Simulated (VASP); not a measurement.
These are PBE GGA with spin-orbit coupling, VASP's PBE PAW potentials (set 64) (plane waves; VASP) values and carry that method's errors.

VASP input:

File POSCAR:
```
AlRu
1
    2.9825000000     0.0000000000     0.0000000000
    0.0000000000     2.9825000000     0.0000000000
    0.0000000000     0.0000000000     2.9825000000
Al Ru
1 1
Direct
  0.0000000000   0.0000000000   0.0000000000
  0.5000000000   0.5000000000   0.5000000000
```

File KPOINTS:
```
Automatic
0
Gamma
  11 11 11
0 0 0
```

### INCAR
```
# general
SYSTEM        = AlRu
PREC          = Accurate
ENCUT         = 300   # plane-wave cut-off (eV)
LREAL         = .FALSE.   # projection in real space or not
LASPH         = .TRUE.   # aspherical one-centre terms

# electronic loop
EDIFF         = 1E-6   # SCF stop (eV)
NELM          = 100   # most electronic steps
ALGO          = Normal
LMAXMIX       = 4   # l cut-off of mixed one-centre charges

# smearing
ISMEAR        = 0   # Gaussian
SIGMA         = 0.05   # width (eV)

# functional
GGA           = PE   # PBE
GGA_COMPAT    = .FALSE.

# spin
MAGMOM        = 6*0.0
LSORBIT       = .TRUE.
LNONCOLLINEAR = .TRUE.

# ions
ISIF          = 2

# output
LWAVE         = .FALSE.
LCHARG        = .FALSE.
LORBIT        = 11
```

POTCAR, in this order: Al Ru_pv (PBE.64 set). Program: vasp_ncl.

Output of the run:

OSZICAR:
```
       N       E                     dE             d eps       ncg     rms          rms(c)
DAV:   1     0.973663954704E+02    0.97366E+02   -0.73846E+03  3136   0.913E+02
DAV:   2    -0.128596077947E+02   -0.11023E+03   -0.10605E+03  3176   0.310E+02
DAV:   3    -0.150203967593E+02   -0.21608E+01   -0.21350E+01  3200   0.467E+01
DAV:   4    -0.150409557483E+02   -0.20559E-01   -0.20549E-01  3408   0.426E+00
DAV:   5    -0.150412515346E+02   -0.29579E-03   -0.29578E-03  3200   0.438E-01    0.124E+01
DAV:   6    -0.144530729205E+02    0.58818E+00   -0.35804E+00  2848   0.215E+01    0.257E+00
DAV:   7    -0.143856649030E+02    0.67408E-01   -0.26928E-01  2848   0.614E+00    0.217E+00
DAV:   8    -0.143716949071E+02    0.13970E-01   -0.13992E-02  2976   0.104E+00    0.705E-01
DAV:   9    -0.143713807628E+02    0.31414E-03   -0.41104E-04  3168   0.194E-01    0.192E-01
DAV:  10    -0.143713548254E+02    0.25937E-04   -0.23150E-05  3480   0.495E-02    0.891E-02
DAV:  11    -0.143713533989E+02    0.14265E-05   -0.10809E-05  3032   0.424E-02    0.348E-03
DAV:  12    -0.143713525805E+02    0.81836E-06   -0.25316E-07  1640   0.686E-03
   1 F= -.14371353E+02 E0= -.14370072E+02  d E =-.256024E-02  mag=     0.0000     0.0000    -0.0000
```

**OUTCAR**
```
------------------------ aborting loop because EDIFF is reached ----------------------------------------
  FORCE on cell =-STRESS in cart. coord.  units (eV):
  Direction    XX          YY          ZZ          XY          YZ          ZX
  --------------------------------------------------------------------------------------
  Total        0.7086653      0.7086653      0.7086653      0.0000000      0.0000000      0.0000000
  in kB       42.7967133     42.7967133     42.7967133      0.0000000      0.0000000      0.0000000
  external PRESSURE =      42.7967133 kB  Pullay stress =       0.0000000 kB
  volume of cell :       26.53
      direct lattice vectors                 reciprocal lattice vectors
     2.982500000  0.000000000  0.000000000     0.335289187  0.000000000  0.000000000
     0.000000000  2.982500000  0.000000000     0.000000000  0.335289187  0.000000000
     0.000000000  0.000000000  2.982500000     0.000000000  0.000000000  0.335289187
 POSITION                                       TOTAL-FORCE (eV/Angst)
 -----------------------------------------------------------------------------------
      0.00000      0.00000      0.00000         0.000000      0.000000      0.000000
      1.49125      1.49125      1.49125         0.000000      0.000000      0.000000
 -----------------------------------------------------------------------------------
    total drift:                                0.000000      0.000000      0.000000
  FREE ENERGIE OF THE ION-ELECTRON SYSTEM (eV)
  ---------------------------------------------------
  free  energy   TOTEN  =       -14.3713525805 eV

  energy  without entropy=      -14.3687923452  energy(sigma->0) =      -14.37007246

 total charge

# of ion       s       p       d       tot
------------------------------------------
    1        0.393   0.429   0.000   0.821
    2        0.339   6.251   6.207  12.797
--------------------------------------------------
tot          0.732   6.680   6.207  13.618

 magnetization (x)

# of ion       s       p       d       tot
------------------------------------------
    1       -0.000   0.000   0.000  -0.000
    2       -0.000   0.000   0.000   0.000
--------------------------------------------------
tot         -0.000   0.000   0.000  -0.000

 magnetization (y)

# of ion       s       p       d       tot
------------------------------------------
    1       -0.000   0.000   0.000  -0.000
    2        0.000   0.000  -0.000  -0.000
--------------------------------------------------
tot         -0.000   0.000  -0.000  -0.000

 magnetization (z)

# of ion       s       p       d       tot
------------------------------------------
    1        0.000   0.000   0.000   0.000
    2        0.000   0.000  -0.000   0.000
--------------------------------------------------
tot          0.000   0.000  -0.000   0.000

 Ion:    1  E_soc:     -0.0003488

 Ion:    2  E_soc:     -0.2656900
```
(Selected blocks of OUTCAR.)

At this cut-off the stress carries a Pulay error, which pulls relaxed volumes low.

The structure comes from a computed database's AlRu entry; how it stands against other phases isn't given here. The cell was not relaxed at this level. The run is one of a series of settings (GGA_COMPAT = .FALSE., LNONCOLLINEAR = .TRUE., LSORBIT = .TRUE., MAGMOM = 0.0 0.0 0.0 0.0 0.0 0.0, program vasp_ncl against the base run), some of them coarse on purpose.
